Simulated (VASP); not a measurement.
Data:

```
CELL_PARAMETERS angstrom
      2.84450     0.00000     0.00000
      0.00000     2.84450     0.00000
      0.00000     0.00000     2.84450
ATOMIC_POSITIONS crystal
  Cr 0.00000 0.00000 0.00000
  Cr 0.50000 0.50000 0.50000
```
Starting moments (μB, in the order of the record's atoms Cr Cr): 1.1 -1.1.

Level of theory: TPSS meta-GGA, VASP's PBE PAW potentials (set 64) (plane waves; VASP 6.6.1). Settings: 520 eV cut-off, 14×14×14 Γ-centred mesh, tetrahedra with Blöchl corrections, potentials Cr_pv.

Question: Tabulate the total density of states (states/eV per cell) against energy (eV; zero at the valence-band maximum or, without a gap, the Fermi level), up to 1.78 eV. The run held only 16 bands, so its density of states further up lacks empty states and is left out.

Answer: 
(E (eV), DOS (states/eV)): (-9.92, 0.00); (-9.35, 0.00); (-8.77, 0.00); (-8.29, 0.00); (-7.72, 0.03); (-7.14, 0.11); (-6.57, 0.16); (-5.99, 0.22); (-5.51, 0.28); (-4.94, 0.42); (-4.36, 1.44); (-3.79, 2.16); (-3.21, 2.26); (-2.73, 1.50); (-2.15, 3.61); (-1.58, 3.37); (-1.00, 3.00); (-0.52, 1.44); (0.05, 0.56); (0.63, 2.06); (1.20, 5.56); (1.78, 3.27)
Within 2 eV below the Fermi level the largest weight inside VASP's projection spheres is Cr d.

The compound is Cr in the bcc, AFM order structure. It was relaxed first.
